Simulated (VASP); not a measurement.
Output of a VASP run:

### OUTCAR
```
 ion  position               nearest neighbor table
   1  0.750  0.250  0.500-   6 2.38   7 2.38   8 2.38   5 2.38
   2  0.000  0.000  0.000-   5 2.38   8 2.38   7 2.38   6 2.38
   3  0.250  0.750  0.500-   5 2.35   6 2.35   7 2.35   8 2.35
   4  0.500  0.500  0.000-   5 2.35   6 2.35   8 2.35   7 2.35
   5  0.130  0.625  0.005-   3 2.35   4 2.35   2 2.38   1 2.38
   6  0.375  0.380  0.505-   3 2.35   4 2.35   1 2.38   2 2.38
   7  0.620  0.125  0.995-   3 2.35   4 2.35   1 2.38   2 2.38
   8  0.875  0.870  0.495-   4 2.35   3 2.35   2 2.38   1 2.38
  LATTYP: Found a body centered tetragonal cell.
 ALAT       =     5.4832980000
 C/A-ratio  =     1.9714416397
 Subroutine PRICEL returns:
 Original cell was already a primitive cell.
 Subroutine GETGRP returns: Found  8 space group operations
The static configuration has the point symmetry S_4 .
 The point group associated with its full space group is D_2d.
The dynamic configuration has the point symmetry S_4 .
 Subroutine INISYM returns: Found  8 space group operations
 Subroutine IBZKPT returns following result:
 Found     13 irreducible k-points:

 Following reciprocal coordinates:
            Coordinates               Weight
  0.000000  0.000000  0.000000      1.000000
  0.250000 -0.000000  0.000000      8.000000
  0.500000 -0.000000  0.000000      4.000000
  0.250000  0.250000  0.000000      8.000000
  0.500000  0.250000  0.000000     16.000000
 -0.250000  0.250000  0.000000      4.000000
  0.500000  0.500000  0.000000      2.000000
  0.250000  0.250000  0.250000      2.000000
 -0.250000  0.250000  0.250000      4.000000
  0.500000  0.500000  0.250000      4.000000
 -0.250000  0.500000  0.250000      8.000000
 -0.250000 -0.250000  0.250000      2.000000
  0.500000  0.500000  0.500000      1.000000
   k-points           NKPTS =     13   k-points in BZ     NKDIM =     13   number of bands    NBANDS=     43
   number of dos      NEDOS =    301   number of ions     NIONS =      8
   total plane-waves  NPLWV =  64000
   dimension x,y,z NGX =    40 NGY =   40 NGZ =   40
   dimension x,y,z NGXF=    80 NGYF=   80 NGZF=   80
   ions per type =               2   2   4
   PREC   = accura    normal or accurate (medium, high low for compatibility)
   ISTART =      0    job   : 0-new  1-cont  2-samecut
   ICHARG =      2    charge: 1-file 2-atom 10-const
   ISPIN  =      1    spin polarized calculation?
   LNONCOLLINEAR =      F non collinear calculations
   LSORBIT =      F    spin-orbit coupling
   INIWAV =      1    electr: 0-lowe 1-rand  2-diag
   ENCUT  =  300.0 eV  22.05 Ry    4.70 a.u.   9.39  9.39  9.39*2*pi/ulx,y,z
   NELM   =    100;   NELMIN=  2; NELMDL= -5     # of ELM steps
   EDIFF  = 0.1E-03   stopping-criterion for ELM
   LREAL  =      F    real-space projection
   NLSPLINE    = F    spline interpolate recip. space projectors
   LMAXMIX     =    4 max onsite mixed and CHGCAR
   VOSKOWN=      0    Vosko Wilk Nusair interpolation
   EDIFFG = 0.1E-02   stopping-criterion for IOM
   NSW    =      0    number of steps for IOM
   NBLOCK =      1;   KBLOCK =      1    inner block; outer block
   IBRION =     -1    ionic relax: 0-MD 1-quasi-New 2-CG
   NFREE  =      0    steps in history (QN), initial steepest desc. (CG)
   ISIF   =      2    stress and relaxation
   ISYM   =      2    0-nonsym 1-usesym 2-fastsym
   TEIN   =    0.0    initial temperature
   TEBEG  =    0.0;   TEEND  =   0.0 temperature during run
   SMASS  =  -3.00    Nose mass-parameter (am)
   PSTRESS=    0.0 pullay stress
   NELECT =      72.0000    total number of electrons
   EFERMI =   0.00;   METHOD = LEGACY
   ISMEAR =     0;   SIGMA  =   0.27  broadening in eV -4-tet -1-fermi 0-gaus
   IALGO  =     38    algorithm
   LDIAG  =      T    sub-space diagonalisation (order eigenvalues)
   IMIX   =      4    mixing-type and parameters
     AMIX     =   0.40;   BMIX     =  1.00
     AMIX_MAG =   1.60;   BMIX_MAG =  1.00
     AMIN     =   0.10
   GGA     = PS    functional components
   VOSKOWN =     0    Vosko Wilk Nusair interpolation
   LHFCALC =     F    Hartree Fock is set to
...
```

**OSZICAR**
```
       N       E                     dE             d eps       ncg     rms          rms(c)
DAV:   1     0.523692179041E+03    0.52369E+03   -0.24999E+04  1328   0.216E+03
DAV:   2     0.499851386585E+02   -0.47371E+03   -0.46225E+03  1118   0.591E+02
DAV:   3    -0.345622795298E+02   -0.84547E+02   -0.83683E+02  1251   0.165E+02
DAV:   4    -0.388209418619E+02   -0.42587E+01   -0.42422E+01  1364   0.431E+01
DAV:   5    -0.389100819974E+02   -0.89140E-01   -0.89044E-01  1332   0.624E+00    0.104E+01
DAV:   6    -0.377665728674E+02    0.11435E+01   -0.34783E+00  1494   0.358E+01    0.708E+00
DAV:   7    -0.377219378447E+02    0.44635E-01   -0.23029E+00  1252   0.786E+00    0.312E+00
DAV:   8    -0.377013942522E+02    0.20544E-01   -0.82484E-02  1345   0.202E+00    0.125E+00
DAV:   9    -0.376977956911E+02    0.35986E-02   -0.27132E-02  1524   0.156E+00    0.173E-01
DAV:  10    -0.376977647019E+02    0.30989E-04   -0.28525E-03  1385   0.663E-01    0.905E-02
DAV:  11    -0.376978929343E+02   -0.12823E-03   -0.56764E-04  1233   0.188E-01    0.528E-02
DAV:  12    -0.376979169219E+02   -0.23988E-04   -0.54090E-05   682   0.830E-02
   1 F= -.37697917E+02 E0= -.37697823E+02  d E =-.187219E-03
```

**OUTCAR**
```
------------------------ aborting loop because EDIFF is reached ----------------------------------------
  FORCE on cell =-STRESS in cart. coord.  units (eV):
  Direction    XX          YY          ZZ          XY          YZ          ZX
  --------------------------------------------------------------------------------------
  Total       -2.8099203     -2.8099203     -2.8529556      0.0000000     -0.0000000      0.0000000
  in kB      -27.7028918    -27.7028918    -28.1271750      0.0000000     -0.0000000      0.0000000
  external PRESSURE =     -27.8443195 kB  Pullay stress =       0.0000000 kB
  volume of cell :      162.51
      direct lattice vectors                 reciprocal lattice vectors
    -2.741649000  2.741649000  5.405001000     0.000000000  0.182371996  0.092506921
     2.741649000 -2.741649000  5.405001000     0.182371996  0.000000000  0.092506921
     2.741649000  2.741649000 -5.405001000     0.182371996  0.182371996  0.000000000
  FREE ENERGIE OF THE ION-ELECTRON SYSTEM (eV)
  ---------------------------------------------------
  free  energy   TOTEN  =       -37.6979169219 eV

  energy  without entropy=      -37.6977297029  energy(sigma->0) =      -37.69782331
```
(Selected blocks of OUTCAR.)

**POSCAR**
```
ZnGeP2
1
   -2.7416490000     2.7416490000     5.4050010000
    2.7416490000    -2.7416490000     5.4050010000
    2.7416490000     2.7416490000    -5.4050010000
Zn Ge P
2 2 4
Direct
  0.7500000000   0.2500000000   0.5000000000
  0.0000000000   0.0000000000   0.0000000000
  0.2500000000   0.7500000000   0.5000000000
  0.5000000000   0.5000000000   0.0000000000
  0.1295600000   0.6250000000   0.0045600000
  0.3750000000   0.3795600000   0.5045600000
  0.6204400000   0.1250000000   0.9954400000
  0.8750000000   0.8704400000   0.4954400000
```

Problem. Reconstruct the remaining input files.

Solution. One answer among several that fit: the input of the run itself, PBEsol GGA, plane waves, VASP's PBE PAW potentials (set 64).

**INCAR**
```
LWAVE = .False.
LREAL = .False.
GGA = PS   # PBEsol
SIGMA = 0.272   # width (eV)
ALGO = Normal
LMAXMIX = 4   # l cut-off of mixed one-centre charges
LASPH = .True.   # aspherical one-centre terms
LCHARG = .False.
ISIF = 2   # forces and stress, cell fixed
SYSTEM = ZnGeP2
EDIFF = 1E-04
PREC = Accurate
ISMEAR = 0   # Gaussian
NELM = 100
ENCUT = 300   # plane-wave cut-off (eV)
```

### KPOINTS
```
Automatic mesh
0
Gamma
4 4 4
0 0 0
```

POTCAR, in this order: Zn Ge_d P (PBE.64 set). Program: vasp_std.

At this cut-off the stress carries a Pulay error, which pulls relaxed volumes low.

The structure comes from a computed database's ZnGeP2 entry; how it stands against other phases isn't given here. The cell was not relaxed at this level. The run is one of a series of settings (EDIFF = 1E-04, ISMEAR = 0, SIGMA = 0.272, KPOINTS 4×4×4 Γ-centred mesh against the base run), some of them coarse on purpose.
